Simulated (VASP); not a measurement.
OSZICAR of a VASP run on AlB₂ (AlB2 type):

File OSZICAR:
```
       N       E                     dE             d eps       ncg     rms          rms(c)
DAV:   1     0.756044406974E+01    0.75604E+01   -0.40245E+03  1536   0.972E+02
DAV:   2    -0.181735598651E+02   -0.25734E+02   -0.24971E+02  2224   0.125E+02
DAV:   3    -0.185375200499E+02   -0.36396E+00   -0.36182E+00  1992   0.180E+01
DAV:   4    -0.185385655505E+02   -0.10455E-02   -0.10455E-02  2392   0.854E-01
DAV:   5    -0.185385668365E+02   -0.12859E-05   -0.12859E-05  2072   0.197E-02    0.503E+00
DAV:   6    -0.173364092912E+02    0.12022E+01   -0.28224E+00  1752   0.943E+00    0.230E+00
DAV:   7    -0.171773517694E+02    0.15906E+00   -0.82672E-01  1984   0.514E+00    0.827E-01
DAV:   8    -0.171753244838E+02    0.20273E-02   -0.11400E-02  1736   0.123E+00    0.139E-01
DAV:   9    -0.171752712515E+02    0.53232E-04   -0.43770E-04  2360   0.149E-01    0.705E-02
DAV:  10    -0.171752781229E+02   -0.68714E-05   -0.85156E-06  1992   0.314E-02    0.117E-02
DAV:  11    -0.171752786105E+02   -0.48764E-06   -0.54187E-07  2352   0.735E-03    0.226E-03
DAV:  12    -0.171752785768E+02    0.33750E-07   -0.17878E-08  1472   0.132E-03
   1 F= -.17175279E+02 E0= -.17175156E+02  d E =-.368331E-03
```

Task: Which electronic solver shows in the log?

Result: It is blocked Davidson (ALGO = Normal, or the opening steps of other solvers). The INCAR had ALGO = Normal.

Task: Can the final energy be trusted as converged?

Result: Self-consistency was reached. It stopped with EDIFF = 1E-7, NELM = 100 (PBE GGA, plane waves, VASP's PBE PAW potentials (set 64)).

The compound is AlB2 in the AlB2 type structure. This cell was strained or had an atom moved on purpose. The electron count is odd and the run is not spin-polarised, which forces a metal.
